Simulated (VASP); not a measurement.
```
CELL_PARAMETERS angstrom
      0.00000     3.06000     3.06000
      3.06000     0.00000     3.06000
      3.06000     3.06000     0.00000
ATOMIC_POSITIONS crystal
  Li 0.25000 0.25000 0.25000
  Li 0.75000 0.75000 0.75000
  Se 0.00000 0.00000 0.00000
```

The base run (VASP): PBE GGA, plane waves, VASP's PBE PAW potentials (set 64). Numerical set-up: 520 eV cut-off, 6×6×6 Γ-centred mesh, Gaussian smearing of 0.050 eV, ALGO = Normal, electronic threshold (EDIFF) of 1e-6 eV, potentials Li_sv Se.

One setting is varied; ΔE counts from the base run. The base run took about 5 core-seconds. Costs are core time on shared hosts, one run each; read them as rough ratios.

```tsv
setting	cost over the base run	electronic steps	ΔE (meV/atom)
base run	reference	13	0.0
ALGO = Fast	within a factor of 2	22	0.0
ALGO = All	within a factor of 2	23	0.0
ALGO = VeryFast	about 2 times	30	0.0
ALGO = Conjugate	about 2 times	23	0.0
ALGO = Damped	?	?	?
```

Q: Fill in the missing entries.

A: 
- ALGO = Damped, cost over the base run: about 3 times
- ALGO = Damped, electronic steps: 51
- ALGO = Damped, ΔE (meV/atom): 0.1

The algorithms seek the same ground state, so the small ΔE of the damped run is incomplete electronic convergence, not physics.

Left out are runs that failed, have no time on record or changed the cell.

The compound is Li2Se in the antifluorite structure. The cell was not relaxed at this level.
